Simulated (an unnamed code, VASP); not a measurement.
# Cross-check of PdS2 between VASP and the unnamed code, part 2 of 2

One calculation is typed for both programs; each brings its own data sets. How far apart do they land? The cell is taken from a series of runs on this material, whose earlier steps may have relaxed, scaled, displaced or heated it; both programs get it as it stands.

VASP 6.6.1 and the unnamed code.

So far: The starting structure; the unnamed code: zone-centre phonons, PBEsol.

### 3. VASP: zone-centre phonons, PBEsol

Level of this step: PBEsol; plane waves and PAW (Pd, S) (VASP).

The same cell, functional, mesh and smearing now go to VASP, with its own data sets.

Lines of VASP's logs that name or quote its potential files are left out.

INCAR reads:

```
SYSTEM = PdS2
PREC = Accurate
ENCUT = 500
EDIFF = 1E-08
NELM = 120
ISMEAR = 1
SIGMA = 0.15
LREAL = .FALSE.
ALGO = Normal
GGA = PS
NBANDS = 17
LASPH = .TRUE.
LORBIT = 11
LWAVE = .FALSE.
LCHARG = .FALSE.
ISIF = 2
IBRION = 8
GGA_COMPAT = .FALSE.
NELMDL = -8
KPAR = 2
```

POSCAR reads:

```
PdS2
1.0
    3.8276359963      0.0000000000      0.0000000000
   -1.9138179982      3.3148300093      0.0000000000
    0.0000000000      0.0000000000     30.0000000000
Pd S
1 2
Direct
    0.3333333333      0.6666666667      0.3333333333
    0.6666666666      0.3333333334      0.3679734374
    0.6666666666      0.3333333334      0.2986932291
```

KPOINTS reads:

```
Automatic mesh
0
Gamma
12 12 1
0 0 0
```

The projector-augmented-wave data sets are Pd and S (PBE family, release 64).

Started as:

```console
$ mpirun -np 2 vasp_std
```

Numbers of over 12 decimals in the logs are rounded to 6 here.

Output:

```text
[banner, memory and clock lines left out]
running    2 mpi-ranks, on    1 nodes
 distrk:  each k-point on    1 cores,    2 groups
 distr:  one band on    1 cores,    1 groups

 POSCAR found type information on POSCAR PdS
 POSCAR found :  2 types and       3 ions
|                                                                             |
|               ----> ADVICE to this user running VASP <----                  |
|                                                                             |
|     You enforced a specific xc type in the INCAR file but a different       |
|     [... a line on the potential file left out ...]
|     I HOPE YOU KNOW WHAT YOU ARE DOING!                                     |
|                                                                             |

 LDA part: xc-table for (Slater+PW92), standard interpolation
 POSCAR, INCAR and KPOINTS ok, starting setup
 FFT: planning ... GRIDC
 FFT: planning ... GRID_SOFT
 FFT: planning ... GRID
 WAVECAR not read
 entering main loop
       N       E                     dE             d eps       ncg     rms          rms(c)
DAV:   1     0.174249338630E+03    0.17425E+03   -0.64921E+03   646   0.858E+02
DAV:   2     0.669686279932E+01   -0.16755E+03   -0.15924E+03  1000   0.166E+02
DAV:   3    -0.144556647834E+02   -0.21153E+02   -0.20777E+02   866   0.728E+01
DAV:   4    -0.148921010952E+02   -0.43644E+00   -0.43453E+00   845   0.127E+01
DAV:   5    -0.149023894600E+02   -0.10288E-01   -0.10283E-01   975   0.184E+00
DAV:   6    -0.149027363045E+02   -0.34684E-03   -0.34684E-03   995   0.306E-01
DAV:   7    -0.149027445181E+02   -0.82135E-05   -0.82132E-05   984   0.369E-02
DAV:   8    -0.149027450231E+02   -0.50499E-06   -0.50518E-06   995   0.722E-03    0.170E+01
DAV:   9    -0.146909232348E+02    0.21182E+00   -0.15357E+00   839   0.118E+01    0.105E+01
DAV:  10    -0.148316361359E+02   -0.14071E+00   -0.22201E+00   873   0.151E+01    0.360E+00
DAV:  11    -0.145726977868E+02    0.25894E+00   -0.11250E+00   729   0.973E+00    0.329E-01
DAV:  12    -0.145744346357E+02   -0.17368E-02   -0.43521E-02   879   0.124E+00    0.252E-01
DAV:  13    -0.145730963507E+02    0.13383E-02   -0.35906E-03   864   0.538E-01    0.145E-01
DAV:  14    -0.145727824902E+02    0.31386E-03   -0.11778E-03   872   0.354E-01    0.565E-02
[...]
DAV:  24    -0.145739659757E+02   -0.76100E-05   -0.23667E-07   750   0.172E-03    0.629E-04
DAV:  25    -0.145739684994E+02   -0.25237E-05   -0.43938E-08   925   0.699E-04    0.385E-04
DAV:  26    -0.145739699835E+02   -0.14842E-05   -0.15662E-08   831   0.551E-04    0.121E-04
DAV:  27    -0.145739705168E+02   -0.53324E-06   -0.17926E-09   787   0.212E-04    0.118E-04
DAV:  28    -0.145739707302E+02   -0.21348E-06   -0.84099E-10   645   0.118E-04    0.390E-05
DAV:  29    -0.145739707645E+02   -0.34283E-07    0.22435E-10   790   0.434E-05    0.123E-05
DAV:  30    -0.145739707847E+02   -0.20138E-07    0.19652E-10   728   0.419E-05    0.168E-05
DAV:  31    -0.145739707866E+02   -0.19654E-08    0.29656E-10   762   0.136E-05
   1 F= -.14573971E+02 E0= -.14574250E+02  d E =0.838942E-03
 Linear response reoptimize wavefunctions to high precision
DAV:   1    -0.145739707891E+02   -0.25152E-08    0.30581E-10   504   0.113E-05
DAV:   2    -0.145739707891E+02    0.25466E-10    0.31944E-10   655   0.382E-06
 Linear response DOF=           4
 Linear response progress:
  Degree of freedom:   1/  4
       N       E                     dE             d eps       ncg     rms          rms(c)
RMM:   1    -0.266320512022E+00   -0.26632E+00   -0.29656E-01  4628   0.333E+00
RMM:   2    -0.259864969201E+00    0.64555E-02   -0.98895E-03  3940   0.578E-01    0.225E-01
RMM:   3    -0.260241767272E+00   -0.37680E-03   -0.27054E-04  3895   0.105E-01    0.135E-01
RMM:   4    -0.261165763187E+00   -0.92400E-03   -0.24008E-04  4181   0.953E-02    0.250E-02
RMM:   5    -0.261144986331E+00    0.20777E-04   -0.82914E-06  4332   0.192E-02    0.113E-02
RMM:   6    -0.261120839541E+00    0.24147E-04   -0.16762E-06  4447   0.789E-03    0.157E-03
RMM:   7    -0.261113409078E+00    0.74305E-05   -0.54167E-07  4468   0.231E-03    0.845E-04
RMM:   8    -0.261109272069E+00    0.41370E-05   -0.81927E-07  4634   0.648E-04    0.181E-04
RMM:   9    -0.261110204310E+00   -0.93224E-06   -0.50409E-07  4665   0.245E-04    0.115E-04
RMM:  10    -0.261110048285E+00    0.15602E-06   -0.14939E-07  4627   0.115E-04    0.440E-05
RMM:  11    -0.261109944120E+00    0.10416E-06   -0.10129E-07  4654   0.480E-05    0.116E-05
RMM:  12    -0.261110048963E+00   -0.10484E-06   -0.29911E-08  4604   0.334E-05    0.477E-06
RMM:  13    -0.261110056824E+00   -0.78609E-08   -0.27548E-08  4675   0.191E-05    0.250E-06
 first order change of Fermi-energy  -0.57436E-04
 force on displaced ion       1 direction 1 :   2.062  -0.005   0.000
 Linear response progress:
  Degree of freedom:   2/  4
       N       E                     dE             d eps       ncg     rms          rms(c)
RMM:   1    -0.280002002717E+00   -0.28000E+00   -0.26418E-01  1192   0.317E+00
RMM:   2    -0.275095466222E+00    0.49065E-02   -0.75721E-03  1058   0.540E-01    0.213E-01
RMM:   3    -0.275212141563E+00   -0.11668E-03   -0.70570E-04  1135   0.139E-01    0.117E-01
RMM:   4    -0.275267584226E+00   -0.55443E-04   -0.24139E-04  1121   0.720E-02    0.713E-02
RMM:   5    -0.275558273036E+00   -0.29069E-03   -0.94506E-05  1119   0.557E-02    0.706E-03
RMM:   6    -0.275556574965E+00    0.16981E-05   -0.20775E-06  1148   0.939E-03    0.531E-03
RMM:   7    -0.275545290673E+00    0.11284E-04   -0.12895E-06  1116   0.602E-03    0.170E-03
RMM:   8    -0.275548024115E+00   -0.27334E-05   -0.13362E-07  1118   0.222E-03    0.122E-03
RMM:   9    -0.275546945762E+00    0.10784E-05   -0.25891E-08  1156   0.911E-04    0.281E-04
RMM:  10    -0.275547254387E+00   -0.30863E-06    0.57749E-09  1164   0.270E-04    0.177E-04
RMM:  11    -0.275547619274E+00   -0.36489E-06   -0.23276E-08  1187   0.325E-04    0.451E-05
RMM:  12    -0.275547824997E+00   -0.20572E-06    0.61200E-09  1240   0.209E-04    0.411E-05
RMM:  13    -0.275547984271E+00   -0.15927E-06   -0.14480E-08  1250   0.152E-04    0.247E-05
RMM:  14    -0.275548017630E+00   -0.33359E-07   -0.21637E-08  1258   0.696E-05    0.142E-05
RMM:  15    -0.275548009492E+00    0.81378E-08   -0.17868E-08  1256   0.750E-05    0.713E-06
 first order change of Fermi-energy   0.81546E-03
 force on displaced ion       1 direction 3 :  -0.000  -0.000  -1.454
 Linear response progress:
  Degree of freedom:   3/  4
       N       E                     dE             d eps       ncg     rms          rms(c)
RMM:   1    -0.106678211886E+00   -0.10668E+00   -0.21857E-02  6219   0.201E+00
RMM:   2    -0.100167681667E+00    0.65105E-02   -0.57979E-03  4228   0.436E-01    0.142E-01
RMM:   3    -0.100116265991E+00    0.51416E-04   -0.27041E-04  4039   0.972E-02    0.767E-02
RMM:   4    -0.100195666329E+00   -0.79400E-04   -0.55504E-05  4329   0.468E-02    0.164E-02
RMM:   5    -0.100228459188E+00   -0.32793E-04   -0.15176E-06  4558   0.111E-02    0.514E-03
RMM:   6    -0.100228649816E+00   -0.19063E-06   -0.73425E-07  4582   0.394E-03    0.101E-03
RMM:   7    -0.100228741667E+00   -0.91852E-07    0.12697E-06  4680   0.104E-03    0.558E-04
RMM:   8    -0.100228546735E+00    0.19493E-06   -0.17792E-07  4636   0.452E-04    0.176E-04
RMM:   9    -0.100228301502E+00    0.24523E-06    0.15197E-07  4648   0.188E-04    0.562E-05
RMM:  10    -0.100228330227E+00   -0.28725E-07   -0.16138E-08  4644   0.968E-05    0.156E-05
RMM:  11    -0.100228343282E+00   -0.13055E-07   -0.27423E-08  4755   0.412E-05    0.878E-06
RMM:  12    -0.100228349351E+00   -0.60686E-08   -0.61063E-09  4562   0.282E-05    0.451E-06
 first order change of Fermi-energy  -0.34691E-05
 force on displaced ion       2 direction 1 :  -1.315  -0.002  -0.003
 Linear response progress:
  Degree of freedom:   4/  4
       N       E                     dE             d eps       ncg     rms          rms(c)
RMM:   1    -0.136842261930E+00   -0.13684E+00   -0.17575E-03  1503   0.193E+00
RMM:   2    -0.134357901158E+00    0.24844E-02   -0.32589E-03  1083   0.347E-01    0.485E-01
RMM:   3    -0.134410199216E+00   -0.52298E-04   -0.73670E-04  1145   0.148E-01    0.276E-01
RMM:   4    -0.134677438160E+00   -0.26724E-03   -0.86722E-04  1189   0.144E-01    0.113E-01
RMM:   5    -0.134520151247E+00    0.15729E-03   -0.33549E-04  1168   0.946E-02    0.133E-02
RMM:   6    -0.134450890268E+00    0.69261E-04   -0.17386E-05  1167   0.210E-02    0.438E-03
RMM:   7    -0.134454555799E+00   -0.36655E-05   -0.60001E-07  1158   0.504E-03    0.274E-03
RMM:   8    -0.134460510537E+00   -0.59547E-05   -0.12922E-07  1152   0.261E-03    0.143E-03
RMM:   9    -0.134464307908E+00   -0.37974E-05   -0.16571E-08  1165   0.111E-03    0.329E-04
RMM:  10    -0.134464569100E+00   -0.26119E-06    0.14469E-07  1198   0.356E-04    0.147E-04
RMM:  11    -0.134466006507E+00   -0.14374E-05    0.34942E-08  1184   0.332E-04    0.825E-05
RMM:  12    -0.134467953074E+00   -0.19466E-05   -0.44652E-08  1243   0.375E-04    0.492E-05
RMM:  13    -0.134468925065E+00   -0.97199E-06   -0.94566E-08  1259   0.297E-04    0.357E-05
RMM:  14    -0.134469322496E+00   -0.39743E-06   -0.32083E-07  1267   0.202E-04    0.201E-05
RMM:  15    -0.134469337799E+00   -0.15302E-07   -0.23625E-07  1273   0.668E-05    0.128E-05
RMM:  16    -0.134469416367E+00   -0.78568E-07   -0.94308E-08  1275   0.884E-05    0.748E-06
RMM:  17    -0.134469407522E+00    0.88451E-08   -0.14799E-07  1272   0.459E-05    0.372E-06
RMM:  18    -0.134469413131E+00   -0.56089E-08   -0.75361E-08  1258   0.402E-05    0.163E-06
 first order change of Fermi-energy  -0.10421E+01
 force on displaced ion       2 direction 3 :   0.000  -0.000 -13.775
 Linear response finished
```

From OUTCAR (step 3):

```text
ion  position               nearest neighbor table
   1  0.333  0.667  0.333-   2 2.44   2 2.44   2 2.44   3 2.44   3 2.44   3 2.44
   2  0.667  0.333  0.368-   3 2.08   1 2.44   1 2.44   1 2.44
   3  0.667  0.333  0.299-   2 2.08   1 2.44   1 2.44   1 2.44

  LATTYP: Found a hexagonal cell.
 ALAT       =     3.8276359963
 C/A-ratio  =     7.8377358842

 Subroutine GETGRP returns: Found 12 space group operations
 (whereof  6 operations were pure point group operations)

The static configuration has the point symmetry C_3v.
 The point group associated with its full space group is D_3h.

 Found     19 irreducible k-points:

   k-points           NKPTS =     19   k-points in BZ     NKDIM =     19   number of bands    NBANDS=     17

   dimension x,y,z NGX =    28 NGY =   28 NGZ =  224
   dimension x,y,z NGXF=    56 NGYF=   56 NGZF=  448

   ENCUT  =  500.0 eV  36.75 Ry    6.06 a.u.   6.98  6.98 54.70*2*pi/ulx,y,z

   NELECT =      22.0000    total number of electrons

 k-points in reciprocal lattice and weights: Automatic mesh
   0.00000000  0.00000000  0.00000000       0.007
   0.08333333  0.00000000  0.00000000       0.042
   0.16666667  0.00000000  0.00000000       0.042
   0.25000000  0.00000000  0.00000000       0.042
   0.33333333 -0.00000000  0.00000000       0.042
   0.41666667  0.00000000  0.00000000       0.042
   0.50000000  0.00000000  0.00000000       0.021
   0.08333333  0.08333333  0.00000000       0.042
   0.16666667  0.08333333  0.00000000       0.083
[...]
0.33333333  0.25000000  0.00000000       0.083
   0.33333333  0.33333333  0.00000000       0.014

 average (electrostatic) potential at core
       1 -83.4468       2 -95.7505       3 -95.7505

  Total       -0.0313069     -0.0313069     -0.2046414      0.0000000      0.0000000     -0.0000000
  in kB       -0.1317765     -0.1317765     -0.8613722      0.0000000      0.0000000     -0.0000000
  external PRESSURE =      -0.3749751 kB  Pullay stress =       0.0000000 kB

  energy-cutoff  :      500.00
  volume of cell :      380.64
      direct lattice vectors                 reciprocal lattice vectors
     3.827635996  0.000000000  0.000000000     0.261257863  0.150837297  0.000000000
    -1.913817998  3.314830009  0.000000000     0.000000000  0.301674595  0.000000000
     0.000000000  0.000000000 30.000000000     0.000000000  0.000000000  0.033333333

 POSITION                                       TOTAL-FORCE (eV/Angst)
 -----------------------------------------------------------------------------------
     -0.00000      2.20989     10.00000        -0.000000      0.000000     -0.000000
      1.91382      1.10494     11.03920        -0.000000     -0.000000     -0.086867
      1.91382      1.10494      8.96080         0.000000      0.000000      0.086867
 -----------------------------------------------------------------------------------
    total drift:                                0.000000     -0.000000     -0.000036

 Eigenvectors and eigenvalues of the dynamical matrix
 ----------------------------------------------------

   1 f  =   14.302598 THz    89.865875 2PiTHz  477.083325 cm-1    59.150767 meV
             X         Y         Z           dx          dy          dz
     -0.000000  2.209887 10.000000    -0.000000    0.000000   -0.000000
      1.913818  1.104943 11.039203     0.000000   -0.000000   -0.707107
      1.913818  1.104943  8.960797    -0.000000    0.000000    0.707107

   2 f  =    5.289170 THz    33.232834 2PiTHz  176.427715 cm-1    21.874239 meV
             X         Y         Z           dx          dy          dz
     -0.000000  2.209887 10.000000     0.000000   -0.000000   -0.000000
      1.913818  1.104943 11.039203     0.229092   -0.668967   -0.000000
      1.913818  1.104943  8.960797    -0.229092    0.668967   -0.000000

   3 f  =    5.289170 THz    33.232834 2PiTHz  176.427715 cm-1    21.874239 meV
             X         Y         Z           dx          dy          dz
     -0.000000  2.209887 10.000000    -0.000000   -0.000000    0.000000
      1.913818  1.104943 11.039203     0.668967    0.229092   -0.000000
      1.913818  1.104943  8.960797    -0.668967   -0.229092   -0.000000

   4 f  =    2.958284 THz    18.587449 2PiTHz   98.677748 cm-1    12.234476 meV
             X         Y         Z           dx          dy          dz
     -0.000000  2.209887 10.000000     0.000000    0.000000   -0.617754
      1.913818  1.104943 11.039203     0.000000    0.000000    0.556048
      1.913818  1.104943  8.960797     0.000000    0.000000    0.556048

   5 f  =    0.008564 THz     0.053809 2PiTHz    0.285662 cm-1     0.035418 meV
             X         Y         Z           dx          dy          dz
     -0.000000  2.209887 10.000000    -0.698043    0.372881    0.000000
      1.913818  1.104943 11.039203    -0.381271    0.203668    0.000000
      1.913818  1.104943  8.960797    -0.381271    0.203668    0.000000

   6 f  =    0.008564 THz     0.053809 2PiTHz    0.285662 cm-1     0.035418 meV
             X         Y         Z           dx          dy          dz
     -0.000000  2.209887 10.000000     0.372881    0.698043   -0.000000
      1.913818  1.104943 11.039203     0.203668    0.381271   -0.000000
      1.913818  1.104943  8.960797     0.203668    0.381271   -0.000000

   7 f/i=    0.017058 THz     0.107180 2PiTHz    0.569000 cm-1     0.070547 meV
             X         Y         Z           dx          dy          dz
     -0.000000  2.209887 10.000000     0.000000    0.000000    0.786371
      1.913818  1.104943 11.039203     0.000000    0.000000    0.436818
      1.913818  1.104943  8.960797     0.000000    0.000000    0.436818

   8 f/i=    3.559430 THz    22.364561 2PiTHz  118.729820 cm-1    14.720615 meV
             X         Y         Z           dx          dy          dz
     -0.000000  2.209887 10.000000     0.578334    0.198056    0.000000
      1.913818  1.104943 11.039203    -0.529416   -0.181303   -0.000000
      1.913818  1.104943  8.960797    -0.529416   -0.181303   -0.000000

   9 f/i=    3.559430 THz    22.364561 2PiTHz  118.729820 cm-1    14.720615 meV
             X         Y         Z           dx          dy          dz
     -0.000000  2.209887 10.000000     0.198056   -0.578334    0.000000
      1.913818  1.104943 11.039203    -0.181303    0.529416    0.000000
      1.913818  1.104943  8.960797    -0.181303    0.529416    0.000000

 ELASTIC MODULI CONTR FROM IONIC RELAXATION (kBar)
 Direction    XX          YY          ZZ          XY          YZ          ZX
 --------------------------------------------------------------------------------
 XX         -30.7828    -30.7828    -86.9410      0.0000     -0.0000     -0.0000
 YY         -30.7828    -30.7828    -86.9410      0.0000     -0.0000      0.0000
 ZZ         -86.9410    -86.9410   -245.5504      0.0000     -0.0000     -0.0000
 XY           0.0000      0.0000      0.0000     -0.0000     -0.0000      0.0000
 YZ          -0.0000     -0.0000     -0.0000     -0.0000    -37.8261      0.0000
 ZX          -0.0000      0.0000     -0.0000      0.0000      0.0000    -28.2109
 --------------------------------------------------------------------------------
```

### 4. Differences

Known differences besides the potentials themselves: the unnamed code cuts the interaction across the vacuum, VASP repeats the sheet without a dipole correction; the data sets hold 30 valence electrons in the unnamed code (on its default PAW (the set named soft_2) files) and 22 in VASP; the cutoff is 420 eV in the unnamed code and 500 eV in VASP; the unnamed code makes its cores anew for this functional, VASP keeps those of its PBE data sets. Total energies have different zeros and are not compared.

Compared:

```tsv
quantity	unnamed code	VASP	difference
optical mode 1 to 2 (imaginary, printed as negative) (cm⁻¹)	-119.0	-118.7	-0.2
optical mode 3 (cm⁻¹)	81.8	98.7	-17.12 %
optical mode 4 to 5 (cm⁻¹)	174.2	176.4	-1.26 %
optical mode 6 (cm⁻¹)	484.3	477.1	+1.50 %
```

Modes are paired by rising frequency, not by their patterns, so a pair may set unlike modes beside each other; they are those without the splitting of longitudinal modes. Where the cell holds vacuum, a pressure given here is an average over it and none of the material.

### 5. Summary of results

- r.m.s. difference of the optical zone-centre modes, each program's sorted by frequency (zone-centre phonons, PBEsol): 7.6 cm⁻¹
- difference in optical mode 3 (zone-centre phonons, PBEsol): -17.1 %

What this shows: The r.m.s. difference of the optical zone-centre modes, each program's sorted by frequency is 7.6 cm⁻¹ (zone-centre phonons, PBEsol). The data sets hold unlike numbers of valence electrons (30 in the unnamed code and 22 in VASP), so part of the differences may come from the potentials. Among the rows given in per cent, the largest difference of the zone-centre phonons, PBEsol pair is in optical mode 3, -17.1 %. What causes the difference of the zone-centre phonons, PBEsol pair stays open here. Such differences can come from data sets, numerical settings and the points named under the comparisons, not from the functional's error against experiment.

[Lines on the potential files, build, host, timing and source positions are cut from VASP's logs without a mark.]

[Logs are printed without paths, hosts, clocks, repeated set-up lines and the standing remarks that a program may print on its own settings, such as how far it seeks lower states.]

[Hosts, paths, dates, database ids (printed as entryN), source tags and the programs' standing remarks are cut or masked in the printed files.]

[VASP runs that did not converge can be left out without a line of their own.]
